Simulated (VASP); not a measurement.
The input files of a VASP run:

**INCAR**
```
SYSTEM = Tl
PREC = Accurate
ENCUT = 400
EDIFF = 1E-6
NELM = 100
ALGO = Normal
LREAL = .FALSE.
LASPH = .TRUE.
ISMEAR = 1
SIGMA = 0.1
GGA = PE
LMAXMIX = 4
LWAVE = .FALSE.
LCHARG = .FALSE.
ISIF = 2
```

File POSCAR:
```
Tl
1
    1.7646000000    -3.0563770000     0.0000000000
    1.7646000000     3.0563770000     0.0000000000
    0.0000000000     0.0000000000     5.6304000000
Tl
2
Cartesian
  0.3333330000   0.6666670000   0.2500000000
  0.6666670000   0.3333330000   0.7500000000
```

### KPOINTS
```
Automatic mesh
0
Gamma
9 9 5
0 0 0
```

POTCAR, in this order: Tl_d (PBE.64 set). Program: vasp_std.

What VASP printed:

### standard output
```
 POSCAR found type information on POSCAR Tl
 POSCAR found :  1 types and       2 ions
 Reading from existing POTCAR
 Reading from existing POTCAR
 LDA part: xc-table for (Slater+PW92), standard interpolation

 -----------------------------------------------------------------------------
|                                                                             |
|           W    W    AA    RRRRR   N    N  II  N    N   GGGG   !!!           |
|           W    W   A  A   R    R  NN   N  II  NN   N  G    G  !!!           |
|           W    W  A    A  R    R  N N  N  II  N N  N  G       !!!           |
|           W WW W  AAAAAA  RRRRR   N  N N  II  N  N N  G  GGG   !            |
|           WW  WW  A    A  R   R   N   NN  II  N   NN  G    G                |
|           W    W  A    A  R    R  N    N  II  N    N   GGGG   !!!           |
|                                                                             |
|     The distance between some ions is very small. Please check the          |
|     nearest-neighbor list in the OUTCAR file.                               |
|     I HOPE YOU KNOW WHAT YOU ARE DOING!                                     |
|                                                                             |
 -----------------------------------------------------------------------------

 POSCAR, INCAR and KPOINTS ok, starting setup
 WAVECAR not read
 entering main loop
       N       E                     dE             d eps       ncg     rms          rms(c)

 -----------------------------------------------------------------------------
|                                                                             |
|     EEEEEEE  RRRRRR   RRRRRR   OOOOOOO  RRRRRR      ###     ###     ###     |
|     E        R     R  R     R  O     O  R     R     ###     ###     ###     |
|     E        R     R  R     R  O     O  R     R     ###     ###     ###     |
|     EEEEE    RRRRRR   RRRRRR   O     O  RRRRRR       #       #       #      |
|     E        R   R    R   R    O     O  R   R                               |
|     E        R    R   R    R   O     O  R    R      ###     ###     ###     |
|     EEEEEEE  R     R  R     R  OOOOOOO  R     R     ###     ###     ###     |
|                                                                             |
|     EDDAV: Call to ZHEGV failed. Returncode = 12 2 16                       |
|                                                                             |
|       ---->  I REFUSE TO CONTINUE WITH THIS SICK JOB ... BYE!!! <----       |
|                                                                             |
 -----------------------------------------------------------------------------
```

### Question
Read input and log: which fault does this run have?
(A) ALGO = VeryFast starts from random orbitals with almost no delay (NELMDL = -1)
(B) IBRION is misspelt, so VASP ignores the line and takes its default
(C) LDA potentials were taken and GGA is not set, so the run is LDA and not PBE
(D) fractional coordinates stand under the word Cartesian

### Answer
D, fractional coordinates stand under the word Cartesian. VASP stops with an error: EDDAV: Call to ZHEGV failed. Returncode = 12 2 16 ----> I REFUSE TO CONTINUE WITH THIS SICK JOB ... BYE!!! <----

To mend it, correct POSCAR.
**POSCAR**
```
Tl
1
    1.7646000000    -3.0563770000     0.0000000000
    1.7646000000     3.0563770000     0.0000000000
    0.0000000000     0.0000000000     5.6304000000
Tl
2
Direct
  0.3333330000   0.6666670000   0.2500000000
  0.6666670000   0.3333330000   0.7500000000
```
The mended run (PBE GGA, plane waves, VASP's PBE PAW potentials (set 64)) converges, and its OSZICAR ends with
```
   1 F= -.44249690E+01 E0= -.44243630E+01  d E =-.181801E-02
```

The compound is Tl in the hcp structure. The cell was not relaxed at this level, atoms are displaced from their ideal sites.
